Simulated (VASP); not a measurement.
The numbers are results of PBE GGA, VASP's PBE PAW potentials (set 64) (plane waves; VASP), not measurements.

The input files of a VASP run:

**KPOINTS**
```
Automatic mesh
0
Gamma
10 10 10
0 0 0
```

POSCAR:
```
Ca
1.0
  0.0000000000   2.8199560000   2.7420570000
  2.7970460000   0.0000000000   2.7420570000
  2.7970460000   2.8199560000   0.0000000000
Ca
1
Cart
  0.0000000000   0.0000000000   0.0000000000
```

### INCAR
```
# general
SYSTEM = Ca
PREC   = Accurate
ENCUT  = 400
LREAL  = .FALSE.
LASPH  = .TRUE.

# electronic loop
EDIFF  = 1E-6
NELM   = 100
ALGO   = Normal

# smearing
ISMEAR = 1
SIGMA  = 0.3

# functional
GGA    = PE

# ions
ISIF   = 2

# output
LWAVE  = .FALSE.
LCHARG = .FALSE.
```

POTCAR, in this order: Ca_sv (PBE.64 set). Program: vasp_std.

Output of the run:

OSZICAR:
```
       N       E                     dE             d eps       ncg     rms          rms(c)
DAV:   1     0.539943994522E+02    0.53994E+02   -0.45180E+03  3086   0.823E+02
DAV:   2    -0.794270044332E+00   -0.54789E+02   -0.54561E+02  3199   0.211E+02
DAV:   3    -0.190120894342E+01   -0.11069E+01   -0.10951E+01  4787   0.306E+01
DAV:   4    -0.193926668248E+01   -0.38058E-01   -0.38030E-01  4570   0.446E+00
DAV:   5    -0.194002821461E+01   -0.76153E-03   -0.76113E-03  5130   0.407E-01    0.222E+00
DAV:   6    -0.193336102258E+01    0.66672E-02   -0.11526E-02  4187   0.133E+00    0.136E+00
DAV:   7    -0.193173504655E+01    0.16260E-02   -0.16817E-02  4175   0.177E+00    0.102E-01
DAV:   8    -0.193131978037E+01    0.41527E-03   -0.21448E-03  3991   0.486E-01    0.207E-02
DAV:   9    -0.193133339069E+01   -0.13610E-04   -0.12021E-04  4543   0.876E-02    0.470E-03
DAV:  10    -0.193133380678E+01   -0.41609E-06   -0.66161E-06  4706   0.284E-02
   1 F= -.19313338E+01 E0= -.19308183E+01  d E =-.154664E-02
```

**OUTCAR**
```
------------------------ aborting loop because EDIFF is reached ----------------------------------------
  FORCE on cell =-STRESS in cart. coord.  units (eV):
  Direction    XX          YY          ZZ          XY          YZ          ZX
  --------------------------------------------------------------------------------------
  Total       -0.1245089     -0.1471979     -0.0898792      0.0000000      0.0000000      0.0000000
  in kB       -4.6117163     -5.4520978     -3.3290588      0.0000000      0.0000000      0.0000000
  external PRESSURE =      -4.4642910 kB  Pullay stress =       0.0000000 kB
  volume of cell :       43.26
      direct lattice vectors                 reciprocal lattice vectors
     0.000000000  2.819956000  2.742057000    -0.178760020  0.177307731  0.182344860
     2.797046000  0.000000000  2.742057000     0.178760020 -0.177307731  0.182344860
     2.797046000  2.819956000  0.000000000     0.178760020  0.177307731 -0.182344860
 POSITION                                       TOTAL-FORCE (eV/Angst)
 -----------------------------------------------------------------------------------
      0.00000      0.00000      0.00000         0.000000      0.000000      0.000000
 -----------------------------------------------------------------------------------
    total drift:                               -0.000000     -0.000000     -0.000000
  FREE ENERGIE OF THE ION-ELECTRON SYSTEM (eV)
  ---------------------------------------------------
  free  energy   TOTEN  =        -1.9313338068 eV

  energy  without entropy=       -1.9297871667  energy(sigma->0) =       -1.93081826
```
(Selected blocks of OUTCAR.)

The compound is Ca in the fcc structure. The cell was not relaxed at this level, and the lattice is strained from cubic to face-centred orthorhombic. The run is one of a series of settings (SIGMA = 0.3 against the base run), some of them coarse on purpose.
